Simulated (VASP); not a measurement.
Method: PBE GGA, VASP's PBE PAW potentials (set 64) (plane waves; VASP 6.6.1).

VASP ran on this input.

KPOINTS:
```
k-points along high-symmetry lines
15
Line-mode
Reciprocal
  0.000000   0.000000   0.000000 ! GAMMA
 -0.500000  -0.500000   0.000000 ! X

 -0.500000  -0.500000   0.000000 ! X
 -0.375000  -0.375000   0.250000 ! U

 -0.375000  -0.000000   0.375000 ! K
  0.000000   0.000000   0.000000 ! GAMMA

  0.000000   0.000000   0.000000 ! GAMMA
  0.000000   0.000000   0.500000 ! L

  0.000000   0.000000   0.500000 ! L
 -0.500000  -0.250000   0.250000 ! W

 -0.500000  -0.250000   0.250000 ! W
 -0.500000  -0.500000   0.000000 ! X
```

### INCAR
```
SYSTEM = HgSe
PREC = Accurate
ENCUT = 400
EDIFF = 1E-7
NELM = 100
ALGO = Normal
LREAL = .FALSE.
LASPH = .TRUE.
ISMEAR = 0
SIGMA = 0.05
GGA = PE
LMAXMIX = 6
LWAVE = .FALSE.
LCHARG = .FALSE.
LORBIT = 11
ICHARG = 11
```

### POSCAR
```
HgSe
1.0
  0.0000000000   3.1346522987   3.1346522987
  3.1346522987   0.0000000000   3.1346522987
  3.1346522987   3.1346522987   0.0000000000
Hg Se
1 1
Cartesian
  0.0000000000   3.1346522987   3.1346522987
  1.5673261493   1.5673261493   1.5673261493
```

POTCAR, in this order: Hg Se (PBE.64 set). Program: vasp_std. Read from the step before: CHGCAR.

The run wrote:

**OSZICAR**
```
       N       E                     dE             d eps       ncg     rms          rms(c)
DAV:   1     0.970350170224E+02    0.97035E+02   -0.75061E+03  2380   0.986E+02
DAV:   2     0.484930571755E+00   -0.96550E+02   -0.92421E+02  2775   0.258E+02
DAV:   3    -0.333417206987E+01   -0.38191E+01   -0.37927E+01  2630   0.517E+01
DAV:   4    -0.335423573418E+01   -0.20064E-01   -0.20046E-01  2655   0.380E+00
DAV:   5    -0.335436797682E+01   -0.13224E-03   -0.13223E-03  2720   0.278E-01
DAV:   6    -0.335436936758E+01   -0.13908E-05   -0.13907E-05  2670   0.261E-02
DAV:   7    -0.335436938769E+01   -0.20107E-07   -0.20197E-07  2712   0.277E-03
   1 F= -.33543694E+01 E0= -.33526572E+01  d E =-.342431E-02
```

### OUTCAR
```
 val. band max:        0.9148313456   @ k =   0.0000   0.0000   0.0000

 cond. band min:       0.9921510561   @ k =   0.0000   0.0000   0.0357



 k-point     1 :       0.0000    0.0000    0.0000
  band No.  band energies     occupation
      1     -11.9469      2.00000
      2      -5.7492      2.00000
      3      -5.7492      2.00000
      4      -5.7492      2.00000
      5      -5.1520      2.00000
      6      -5.1520      2.00000
      7      -0.1343      2.00000
      8       0.9148      1.49277
      9       0.9148      1.49277
     10       0.9148      1.49277
     11       6.5077      0.00000
     12       6.5077      0.00000
     13       6.5077      0.00000

 k-point     2 :      -0.0357   -0.0357    0.0000
  band No.  band energies     occupation
      1     -11.9409      2.00000
      2      -5.7486      2.00000
      3      -5.7451      2.00000
      4      -5.7451      2.00000
      5      -5.1535      2.00000
      6      -5.1508      2.00000
      7      -0.2559      2.00000
      8       0.8843      1.87327
      9       0.8843      1.87327
     10       1.0435      0.00291
     11       6.4105      0.00000
     12       6.5471      0.00000
     13       6.5471      0.00000

 k-point     3 :      -0.0714   -0.0714    0.0000
  band No.  band energies     occupation
      1     -11.9229      2.00000
      2      -5.7465      2.00000
      3      -5.7328      2.00000
      4      -5.7328      2.00000
      5      -5.1583      2.00000
      6      -5.1476      2.00000
      7      -0.5236      2.00000
      8       0.7959      1.99994
      9       0.7959      1.99994
     10       1.3310      0.00000
     11       6.1668      0.00000
     12       6.6623      0.00000
     13       6.6623      0.00000

 k-point     4 :      -0.1071   -0.1071    0.0000
  band No.  band energies     occupation
      1     -11.8938      2.00000
      2      -5.7421      2.00000
      3      -5.7127      2.00000
      4      -5.7127      2.00000
...
```

The density is held fixed in this step, so its total energy and stress have no physical meaning. Unless said otherwise, spin-orbit coupling is left out, though it shifts the bands of the heavy elements here.

The compound is HgSe in the zinc blende structure. It was relaxed first, which changed the volume by +10 %.
